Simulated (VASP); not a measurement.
Level of theory: PBE GGA, VASP's PBE PAW potentials (set 64) (plane waves; VASP).

The input files of a VASP run:

**POSCAR**
```
MgSe
1.0
  0.0000000000   2.7241413189   2.7241413189
  2.7241413189   0.0000000000   2.7241413189
  2.7241413189   2.7241413189   0.0000000000
Mg Se
1 1
Cartesian
  0.0000000000   0.0000000000   0.0000000000
  2.7241413189   2.7241413189   2.7241413189
```

INCAR:
```
SYSTEM = MgSe
PREC = Accurate
ENCUT = 480
EDIFF = 1E-7
NELM = 100
ALGO = Normal
LREAL = .FALSE.
LASPH = .TRUE.
ISMEAR = 0
SIGMA = 0.05
GGA = PE
LMAXMIX = 4
LWAVE = .FALSE.
LCHARG = .FALSE.
ISIF = 3
IBRION = 2
NSW = 40
EDIFFG = -0.01
PSTRESS = 20
```

### KPOINTS
```
Automatic
0
G
 8 8 8
0 0 0
```

POTCAR, in this order: Mg Se (PBE.64 set). Program: vasp_std.

**Question.** Predict the energy per atom (σ→0, without the PV term), band gap (on the k-mesh).

**Answer.** 
```
Property                           Value
------------------------  --------------
energy per atom (σ→0)     -3.741 eV/atom
band gap (on the k-mesh)         1.80 eV
```

### OSZICAR
```
...
DAV:   7    -0.748298970409E+01    0.42709E-01   -0.22904E-01   592   0.241E+00    0.942E-01
DAV:   8    -0.748262360091E+01    0.36610E-03   -0.89339E-03   536   0.695E-01    0.202E-01
DAV:   9    -0.748259474686E+01    0.28854E-04   -0.11323E-04   664   0.822E-02    0.120E-01
DAV:  10    -0.748261547881E+01   -0.20732E-04   -0.15087E-04   584   0.703E-02    0.272E-02
DAV:  11    -0.748261027016E+01    0.52086E-05   -0.21818E-05   536   0.231E-02    0.100E-02
DAV:  12    -0.748261040312E+01   -0.13296E-06   -0.20560E-06   592   0.845E-03    0.190E-03
DAV:  13    -0.748261036228E+01    0.40839E-07   -0.19089E-08   360   0.119E-03
   1 F= -.69779045E+01 E0= -.69779045E+01  d E =-.697790E+01
```

The compound is MgSe in the rock salt structure. It was relaxed first under an external pressure of 2 GPa. F and E0 in the last line of OSZICAR include the PV term of this pressure; the energy per atom in the table doesn't.
